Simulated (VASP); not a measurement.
Data:

```
Sn
1.0
    0.00000     3.28233     3.28233
    3.28233     0.00000     3.28233
    3.28233     3.28233     0.00000
Sn
2
Cartesian
  0.00000   0.00000   0.00000
  1.64116   1.64116   1.64116
```

These are r2SCAN meta-GGA, VASP's PBE PAW potentials (set 64) (plane waves; VASP) values and carry that method's errors. Numerical set-up: 480 eV cut-off, 10×10×10 Γ-centred mesh, first-order Methfessel-Paxton smearing of 0.10 eV, potentials Sn_d.

Energy and stress use the plane-wave basis of the starting cell.

Problem. The ions, cell shape and volume at an external pressure of 2.0 GPa are relaxed. What does this cell relax into?

Solution. 
```
Sn
1.0
    0.00000     3.23727     3.23727
    3.23727     0.00000     3.23727
    3.23727     3.23727     0.00000
Sn
2
Cartesian
  0.00000   0.00000   0.00000
  1.61863   1.61863   1.61863
```
Space group Fd-3m (227), at a tolerance of 0.03 Å.

Problem. How do energy and volume change from the first to the last step?

Solution. The energy (σ→0) changes by +8.7 meV/atom and the volume by -4.1 %, in 3 ionic steps.

The compound is Sn in the diamond structure, grey tin, stable below 13 °C. This run relaxes it under an external pressure of 2 GPa. Symmetry was kept, so distortions that lower it aren't found.
